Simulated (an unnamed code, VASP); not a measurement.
# PtSe2 in two plane-wave programs, part 3 of 3

Aim: how closely do two programs agree when they are given the same cell, functional and k mesh? The cell is taken from a series of runs on this material, whose earlier steps may have relaxed, scaled, displaced or heated it; both programs get it as it stands.

VASP 6.6.1 and the unnamed code.

So far: The starting structure; the unnamed code: zone-centre phonons, PBE, pair 1; VASP: zone-centre phonons, PBE, pair 1; Side by side.

## Step 5: unnamed code: zone-centre phonons, PBE, pair 2

Level of this step: the unnamed code beside VASP: Kohn-Sham DFT, plane waves, PBE (unnamed code).

Second derivatives magnify differences that forces hide, and they need a tight electronic threshold.

The cell is taken from a series of runs on this material, whose earlier steps may have relaxed, scaled, displaced or heated it; both programs get it as it stands.

The input, input.yaml:

```yaml
crystal:
  lattice:
    - [3.6731923677, 0.0, 0.0]
    - [-1.8365961838, 3.1810779034, 0.0]
    - [0.0, 0.0, 29.9272]
  atoms:
    - { symbol: Pt, position: [0.0, 0.0, 0.3341441899] }
    - { symbol: Se, position: [0.3333333333, 0.6666666667, 0.3792630686] }
    - { symbol: Se, position: [0.6666666667, 0.3333333333, 0.2890253112] }
  periodic: [true, true, false]
kpoints:
  mp_grid: { grid: [9, 9, 1] }
hamiltonian:
  xc: pbe
  pseudopotentials: { kind: paw, paw: { folder: soft_1 } }
scf:
  occupations: { method: fixed }
output:
  eigenvalues: true
phonons:
  method: dfpt
```

On the command line:

```sh
$ dft run input.yaml --threads 4 --pin off --max-ram 16384MiB --backend cpu --events-out ev --progress --plain --runs-dir out
```

Numbers of over 12 decimals in the logs are rounded to 6 here.

Log:

```text
[...]
Crystal: 3 atoms, lattice volume = 349.691 Å³
Basis set: ecut = 420 eV, 6809 PW (Γ), exchange–correlation on 50×50×432 points (8 copies of the dense FFT grid, shifted against one another)
Bands: 30, of which v1, the nominal top of the filled ones, is band 25 counted from 1 (24 counted from 0)
Symmetry: 12 space group operations
[...]
k-point 24: bands = [... 21 lower, -7.7722, -7.3388, -6.9202, -5.9241, -4.1815, -3.3877, 0.4681 (0.4681°), 0.9977, ... 1 higher]
  ° read free of the cell's end (the report's vacuum.weakly_bound_levels)
[...]
ASR residual: 1.683e-4 → 0.000e0 eV/Å²; symmetrization residual: 5.721e-5 eV/Å²
[...]
ASR residual per site (eV/Å²): 1.68e-4 1.18e-4 1.20e-4
  Γ frequencies (cm⁻¹): 0.00 0.00 0.00 172.12 172.12 200.88 223.34 223.34 224.31
[...]
[key lines of the parts left out:]
SCF converged after 10 iterations
Free energy (F): -23464.042696 eV
Fermi energy:    -5.561695 eV
```

Elapsed: 48 s, on 4 threads of Arm Neoverse V2, shared host; peak memory 1.3 GiB.

## Step 6: VASP: zone-centre phonons, PBE, pair 2

The same cell, functional and mesh now go to VASP, with its own data sets.

The input, INCAR:

```
SYSTEM = PtSe2
PREC = Accurate
ENCUT = 500
EDIFF = 1E-08
NELM = 120
ISMEAR = 0
SIGMA = 0.01
LREAL = .FALSE.
ALGO = Normal
GGA = PE
NBANDS = 17
LASPH = .TRUE.
LORBIT = 11
LWAVE = .FALSE.
LCHARG = .FALSE.
ISIF = 2
IBRION = 8
GGA_COMPAT = .FALSE.
EFERMI = MIDGAP
NELMDL = -8
KPAR = 2
```

The input, POSCAR:

```
PtSe2
1.0
    3.6731923677      0.0000000000      0.0000000000
   -1.8365961838      3.1810779034      0.0000000000
    0.0000000000      0.0000000000     29.9272000000
Pt Se
1 2
Direct
    0.0000000000      0.0000000000      0.3341441899
    0.3333333333      0.6666666667      0.3792630686
    0.6666666667      0.3333333333      0.2890253112
```

The input, KPOINTS:

```
Automatic mesh
0
Gamma
9 9 1
0 0 0
```

PAW data sets: Pt and Se (PBE family, release 64).

On the command line:

```sh
$ mpirun -np 2 vasp_std
```

Log:

```text
[... set-up lines as in an earlier step ...]
 entering main loop
       N       E                     dE             d eps       ncg     rms          rms(c)
DAV:   1     0.171994073873E+03    0.17199E+03   -0.65371E+03   408   0.869E+02
DAV:   2     0.465872992328E+01   -0.16734E+03   -0.15758E+03   673   0.157E+02
DAV:   3    -0.148389201292E+02   -0.19498E+02   -0.19389E+02   520   0.688E+01
DAV:   4    -0.151113117234E+02   -0.27239E+00   -0.27197E+00   563   0.984E+00
[...]
DAV:  31    -0.142680396249E+02   -0.43247E-07    0.53349E-10   421   0.508E-05    0.878E-05
DAV:  32    -0.142680396415E+02   -0.16546E-07    0.64483E-10   412   0.563E-05    0.103E-05
DAV:  33    -0.142680396462E+02   -0.47633E-08    0.75487E-10   387   0.223E-05
   1 F= -.14268040E+02 E0= -.14268040E+02  d E =0.000000E+00
 Linear response reoptimize wavefunctions to high precision
DAV:   1    -0.142680396489E+02   -0.26155E-08    0.77547E-10   400   0.121E-05
DAV:   2    -0.142680396489E+02   -0.72760E-10    0.77064E-10   421   0.307E-06
 Linear response DOF=           4
 Linear response progress:
[...]
RMM:  12    -0.747829286629E-01   -0.14127E-07   -0.55805E-09  2492   0.113E-05    0.235E-06
RMM:  13    -0.747829397513E-01   -0.11088E-07   -0.18903E-09  2463   0.109E-05    0.498E-07
RMM:  14    -0.747829395653E-01    0.18596E-09   -0.21158E-09  2088   0.819E-06    0.297E-07
 first order change of Fermi-energy   0.38922E-01
 force on displaced ion       2 direction 1 :  -8.327  -0.000  -0.000
 Linear response progress:
  Degree of freedom:   4/  4
       N       E                     dE             d eps       ncg     rms          rms(c)
RMM:   1    -0.116757279235E+00   -0.11676E+00    0.55475E-02   927   0.147E+00
RMM:   2    -0.115672539911E+00    0.10847E-02   -0.20918E-03   659   0.247E-01    0.168E-01
RMM:   3    -0.115490474578E+00    0.18207E-03   -0.20398E-04   736   0.646E-02    0.103E-01
RMM:   4    -0.115438499250E+00    0.51975E-04   -0.17996E-04   738   0.656E-02    0.400E-02
[...]
RMM:  16    -0.115449373184E+00   -0.19127E-07   -0.19118E-08   789   0.560E-05    0.363E-06
RMM:  17    -0.115449390615E+00   -0.17431E-07    0.97580E-08   745   0.265E-05    0.278E-06
RMM:  18    -0.115449397721E+00   -0.71057E-08    0.58157E-08   744   0.202E-05    0.131E-06
 first order change of Fermi-energy   0.18875E+00
 force on displaced ion       2 direction 3 :  -0.000   0.000  -9.932
 Linear response finished
```

OUTCAR, selected parts (step 6):

```text
  Total        1.3858661      1.3858661     -0.0139800      0.0000000     -0.0000000     -0.0000000
  in kB        6.3496206      6.3496206     -0.0640522      0.0000000     -0.0000000     -0.0000000
  external PRESSURE =       4.2117296 kB  Pullay stress =       0.0000000 kB

 POSITION                                       TOTAL-FORCE (eV/Angst)
 -----------------------------------------------------------------------------------
      0.00000      0.00000     10.00000        -0.000000     -0.000000      0.000000
     -0.00000      2.12072     11.35028        -0.000000      0.000000     -0.000210
      1.83660      1.06036      8.64972         0.000000     -0.000000      0.000210
 -----------------------------------------------------------------------------------
    total drift:                               -0.000000      0.000000     -0.000043

[... 1 part as in an earlier step ...]

[... 1 further part left out ...]
```

## Step 7: Differences

What differs besides the data sets and the points named for the pairs above, as far as they apply: the data sets hold 50 valence electrons in the unnamed code (on its PAW soft_1 files) and 22 in VASP. Total energies have different zeros and are not compared.

Compared:

| quantity | unnamed code | VASP | difference |
| --- | --- | --- | --- |
| optical mode 1 to 2 (cm⁻¹) | 172.1 | 172.3 | -0.08 % |
| optical mode 3 (cm⁻¹) | 200.9 | 201.2 | -0.15 % |
| optical mode 4 to 5 (cm⁻¹) | 223.3 | 223.9 | -0.24 % |
| optical mode 6 (cm⁻¹) | 224.3 | 224.9 | -0.24 % |

Modes are paired by rising frequency, not by their patterns, so a pair may set unlike modes beside each other; they are those without the splitting of longitudinal modes. Where the cell holds vacuum, a pressure given here is an average over it and none of the material.

## Step 8: Summary of results

| Quantity | Value |
| --- | --- |
| r.m.s. difference of the optical zone-centre modes, each program's sorted by frequency (zone-centre phonons, PBE, pair 1) | 0.41 cm⁻¹ |
| r.m.s. difference of the optical zone-centre modes, each program's sorted by frequency (zone-centre phonons, PBE, pair 2) | 0.40 cm⁻¹ |

In words: The r.m.s. difference of the optical zone-centre modes, each program's sorted by frequency is 0.41 cm⁻¹ (zone-centre phonons, PBE, pair 1). The data sets hold unlike numbers of valence electrons (50 in the unnamed code and 22 in VASP), so part of the differences may come from the potentials. How closely two codes agree says nothing of how well the functional describes the real material.

[Lines on the potential files, build, host, timing and source positions are cut from VASP's logs without a mark.]

[Logs are printed without paths, hosts, clocks, repeated set-up lines and the standing remarks that a program may print on its own settings, such as how far it seeks lower states.]

[Hosts, paths, dates, database ids (printed as entryN), source tags and the programs' standing remarks are cut or masked in the printed files.]

[VASP runs that did not converge can be left out without a line of their own.]
